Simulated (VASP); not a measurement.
These are LDA (Ceperley-Alder, Perdew-Zunger), VASP's LDA PAW potentials (set 64) (plane waves; VASP) values and carry that method's errors.

The input files of a VASP run:

File KPOINTS:
```
k-points along high-symmetry lines
11
Line-mode
Reciprocal
  0.000000   0.000000   0.000000 ! GAMMA
 -0.000000   0.000000   0.500000 ! X

 -0.000000   0.000000   0.500000 ! X
 -0.500000   0.500000   0.500000 ! M

 -0.500000   0.500000   0.500000 ! M
  0.000000   0.000000   0.000000 ! GAMMA

  0.000000   0.000000   0.000000 ! GAMMA
  0.324380   0.324380  -0.324380 ! Z

 -0.324380   0.675620   0.324380 ! Z_0
 -0.500000   0.500000   0.500000 ! M

 -0.000000   0.000000   0.500000 ! X
  0.250000   0.250000   0.250000 ! P

  0.250000   0.250000   0.250000 ! P
  0.000000   0.500000  -0.000000 ! N

  0.000000   0.500000  -0.000000 ! N
  0.000000   0.000000   0.000000 ! GAMMA
```

**POSCAR**
```
Sn
1
   -2.8890887326     2.8890887326     1.5667741238
    2.8890887326    -2.8890887326     1.5667741238
    2.8890887326     2.8890887326    -1.5667741238
Sn
2
Direct
  0.2500000000   0.7500000000   0.5000000000
  0.0000000000   0.0000000000   0.0000000000
```

### INCAR
```
! general
SYSTEM =Sn
PREC   =Accurate
ENCUT  =400
LREAL  =.FALSE.   ! projection in real space or not
LASPH  =.TRUE.
ICHARG =11   ! fixed density

! electronic loop
EDIFF  =1E-7   ! SCF stop (eV)
NELM   =100   ! most electronic steps
ALGO   =Normal   ! blocked Davidson
LMAXMIX=4   ! l cut-off of mixed one-centre charges

! smearing
ISMEAR =0
SIGMA  =0.05   ! width (eV)

! output
LWAVE  =.FALSE.
LCHARG =.FALSE.
LORBIT =11
```

POTCAR, in this order: Sn_d (LDA.64 set). Program: vasp_std. Read from the step before: CHGCAR.

The resulting files:

### OSZICAR
```
       N       E                     dE             d eps       ncg     rms          rms(c)
DAV:   1     0.186409848101E+03    0.18641E+03   -0.13263E+04  3178   0.214E+03
DAV:   2     0.580979592557E+01   -0.18060E+03   -0.17831E+03  3178   0.410E+02
DAV:   3    -0.105664251243E+02   -0.16376E+02   -0.16231E+02  3696   0.133E+02
DAV:   4    -0.110191653254E+02   -0.45274E+00   -0.45149E+00  3632   0.246E+01
DAV:   5    -0.110368217035E+02   -0.17656E-01   -0.17656E-01  4420   0.425E+00
DAV:   6    -0.110371886038E+02   -0.36690E-03   -0.36690E-03  3752   0.516E-01
DAV:   7    -0.110372064968E+02   -0.17893E-04   -0.17894E-04  4444   0.985E-02
DAV:   8    -0.110372074218E+02   -0.92508E-06   -0.92417E-06  3848   0.147E-02
DAV:   9    -0.110372074459E+02   -0.24097E-07   -0.24445E-07  2462   0.234E-03
   1 F= -.11037207E+02 E0= -.11037041E+02  d E =-.332472E-03
```

OUTCAR:
```
 val. band max:        8.2487518329   @ k =   0.0000   0.0000   0.4500

 cond. band min:       8.3463022081   @ k =   0.1622   0.1622  -0.1622



 k-point     1 :       0.0000    0.0000    0.0000
  band No.  band energies     occupation
      1     -13.4445      2.00000
      2     -13.3541      2.00000
      3     -13.3044      2.00000
      4     -13.2949      2.00000
      5     -13.1168      2.00000
      6     -13.1168      2.00000
      7     -13.1052      2.00000
      8     -13.1052      2.00000
      9     -13.0090      2.00000
     10     -12.8897      2.00000
     11      -3.2653      2.00000
     12       4.4974      2.00000
     13       6.0765      2.00000
     14       6.0765      2.00000
     15      11.1709      0.00000
     16      14.4716      0.00000
     17      14.4719      0.00000
     18      15.2640      0.00000

 k-point     2 :       0.0000    0.0000    0.0500
  band No.  band energies     occupation
      1     -13.4421      2.00000
      2     -13.3545      2.00000
      3     -13.3024      2.00000
      4     -13.2963      2.00000
      5     -13.1179      2.00000
      6     -13.1155      2.00000
      7     -13.1046      2.00000
      8     -13.1043      2.00000
      9     -13.0104      2.00000
     10     -12.8921      2.00000
     11      -3.2422      2.00000
     12       4.2490      2.00000
     13       6.1044      2.00000
     14       6.2797      2.00000
     15      11.2787      0.00000
     16      14.2225      0.00000
     17      14.3334      0.00000
     18      15.3082      0.00000

 k-point     3 :       0.0000    0.0000    0.1000
  band No.  band energies     occupation
      1     -13.4351      2.00000
      2     -13.3556      2.00000
      3     -13.3006      2.00000
      4     -13.2964      2.00000
      5     -13.1212      2.00000
      6     -13.1120      2.00000
      7     -13.1028      2.00000
      8     -13.1018      2.00000
      9     -13.0145      2.00000
     10     -12.8993      2.00000
...
```

The density is held fixed in this step, so its total energy and stress have no physical meaning. Unless said otherwise, spin-orbit coupling is left out, though it shifts the bands of the heavy elements here.

The crystal is Sn in the beta structure, a metal. The "val. band max" and "cond. band min" lines only give the sampled levels on either side of this run's Fermi level, so their difference is no band gap. That Fermi level and the occupations come from filling the bands over the points of the path alone; the crystal's Fermi level has to be taken from a self-consistent run on a uniform mesh. It was relaxed first.
